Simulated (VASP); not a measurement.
VASP ran on this input.

### INCAR
```
SYSTEM = PbI2
PREC = Accurate
ENCUT = 400
EDIFF = 1E-6
NELM = 100
ALGO = Normal
LREAL = .FALSE.
LASPH = .TRUE.
ISMEAR = 0
SIGMA = 0.05
GGA = PE
LMAXMIX = 4
LWAVE = .FALSE.
LCHARG = .FALSE.
ISIF = 2
```

**KPOINTS**
```
Automatic mesh
0
Gamma
4 4 3
0 0 0
```

File POSCAR:
```
PbI2
1
    2.3256000000    -4.0280580000     0.0000000000
    2.3256000000     4.0280580000     0.0000000000
    0.0000000000     0.0000000000     7.1196000000
Pb I
1 2
Direct
  0.0000000000   0.0000000000   0.0000000000
  0.3333330000   0.6666670000   0.2680000000
  0.6666670000   0.3333330000   0.7320000000
```

POTCAR, in this order: Pb_d I (PBE.64 set). Program: vasp_gam.

Problem. What happens when VASP runs on this input?

Solution. There is a fault: the Γ-only program was given a k-mesh. VASP stops with an error: You are using the Gamma-point-only version with more than one k-point or some other non-Gamma k-point. ----> I REFUSE TO CONTINUE WITH THIS SICK JOB ... BYE!!! <----

### standard output
```
 POSCAR found type information on POSCAR PbI
 POSCAR found :  2 types and       3 ions
 Reading from existing POTCAR
 Reading from existing POTCAR
 LDA part: xc-table for (Slater+PW92), standard interpolation

 -----------------------------------------------------------------------------
|                                                                             |
|     EEEEEEE  RRRRRR   RRRRRR   OOOOOOO  RRRRRR      ###     ###     ###     |
|     E        R     R  R     R  O     O  R     R     ###     ###     ###     |
|     E        R     R  R     R  O     O  R     R     ###     ###     ###     |
|     EEEEE    RRRRRR   RRRRRR   O     O  RRRRRR       #       #       #      |
|     E        R   R    R   R    O     O  R   R                               |
|     E        R    R   R    R   O     O  R    R      ###     ###     ###     |
|     EEEEEEE  R     R  R     R  OOOOOOO  R     R     ###     ###     ###     |
|                                                                             |
|     You are using the Gamma-point-only version with more than one           |
|     k-point or some other non-Gamma k-point.                                |
|                                                                             |
|       ---->  I REFUSE TO CONTINUE WITH THIS SICK JOB ... BYE!!! <----       |
|                                                                             |
 -----------------------------------------------------------------------------
```

To mend it, run vasp_std.

The mended run (PBE GGA, plane waves, VASP's PBE PAW potentials (set 64)) converges, and its OSZICAR ends with
```
   1 F= -.85870758E+01 E0= -.85870758E+01  d E =-.130549E-10
```

The compound is PbI2 in the 1T layered structure. The cell was not relaxed at this level.
